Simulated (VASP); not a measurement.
Write the native input for VASP 6.6.1 that does the following.

| Item | Value |
| --- | --- |
| Task | relaxation of the atoms |
| Functional | RPBE |
| Potentials or basis | VASP PAW PBE potentials, release 64 (Na_pv, Zr_sv, Sb) |
| Cutoff | 520 eV |
| k mesh | 9 × 9 × 3 |
| Occupations | methfessel-paxton, width 0.1 eV |
| Spin | no spin polarisation |
| Further INCAR settings | ALGO = Normal; EDIFF = 1e-06; IBRION = 2; EDIFFG = -0.005; NSW = 60 |

The structure of NaZrSb lies in POSCAR:

```
NaZrSb
1.0
    3.5245300300      0.0000000000      0.0000000000
   -1.7622650200      3.0523325500      0.0000000000
    0.0000000000      0.0000000000     11.5396973400
Na Zr Sb
2 2 2
Direct
    0.0000000000      0.0000000000      0.0008180000
    0.0000000000      0.0000000000      0.5008180000
    0.6666666700      0.3333333300      0.0993530000
    0.3333333300      0.6666666700      0.5993530000
    0.6666666700      0.3333333300      0.7444689900
    0.3333333300      0.6666666700      0.2444689900
```

The cell was built by a generator and needn't be a form met in nature.

One way to write it, as run:

INCAR

```
SYSTEM = NaZrSb
ALGO = Normal ; EDIFF = 1E-6
EDIFFG = -0.005 ; ENCUT = 520
GGA = RP ; IBRION = 2
ISIF = 2 ; ISMEAR = 1
LASPH = .True. ; LCHARG = .False.
LREAL = .False. ; LWAVE = .False.
NELM = 60 ; NSW = 60
PREC = Accurate ; SIGMA = 0.1
```

KPOINTS

```
k-points
0
Gamma
  9 9 3
  0 0 0
```

Potentials or basis: VASP PAW PBE potentials, release 64 (Na_pv, Zr_sv, Sb).

The run is started by

```bash
$ cat potpaw_PBE.64/Na_pv/POTCAR potpaw_PBE.64/Zr_sv/POTCAR potpaw_PBE.64/Sb/POTCAR > POTCAR
$ mpirun -np 1 vasp_std > vasp.out
```

Results of the run:

```yaml
Energy_gained_by_relaxing: 1146.1 meV/atom
Ionic_steps: 10
Pressure_after_relaxing: 20.2 GPa
Band_gap_on_the_k_mesh: none (metal or under the smearing width)
```

Caveat: the PAW data sets were made with another functional, which shifts forces and pressure a little.

It took 5.9 min on 1 thread of Intel(R) Xeon(R) 6975P-C (Granite Rapids), with other jobs on the host, peak memory 0.3 GiB.
